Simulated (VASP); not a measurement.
A convergence study with VASP on Sn (beta): one setting is varied, all else stays as given below, so the limit is that of these other settings. The cell's lengths are 1 % over those of the tabulated start and one atom is moved, so it is off equilibrium.

```
CELL_PARAMETERS angstrom
     -2.94415     2.94415     1.60590
      2.94415    -2.94415     1.60590
      2.94415     2.94415    -1.60590
ATOMIC_POSITIONS crystal
  Sn 0.25000 0.75000 0.50000
  Sn 0.00000 0.01029 0.01029
```

All values below come from PBE GGA, VASP's PBE PAW potentials (set 64) (plane waves; VASP 6.6.1). The tightest run used: 1000 eV cut-off, 14×14×14 Γ-centred mesh, first-order Methfessel-Paxton smearing of 0.10 eV, potentials Sn_d.

```csv
setting,E (eV/atom),pressure (GPa),largest force (eV/Å),plane waves
ENCUT = 150,0.0792,-235.92,0.049,245
ENCUT = 200,-3.6902,-17.32,0.199,378
ENCUT = 250,-3.7983,0.81,0.206,510
ENCUT = 300,-3.7977,0.60,0.205,673
ENCUT = 350,-3.7967,0.62,0.206,841
```

Problem. These are the cheaper rows. Estimate the results at ENCUT = 1000, and how far the last row shown lies from them.

Solution. 
| quantity | tightest run | last row shown is off by |
|---|---|---|
| E (eV/atom) | -3.7979 | 0.0012 |
| pressure (GPa) | 1.05 | -0.43 |
| largest force (eV/Å) | 0.206 | 0.000 |

Left out are rungs that failed or repeat a setting and relaxations that didn't move; long series are thinned to 24 rows.

The compound is Sn in the beta structure. The cell was not relaxed at this level.
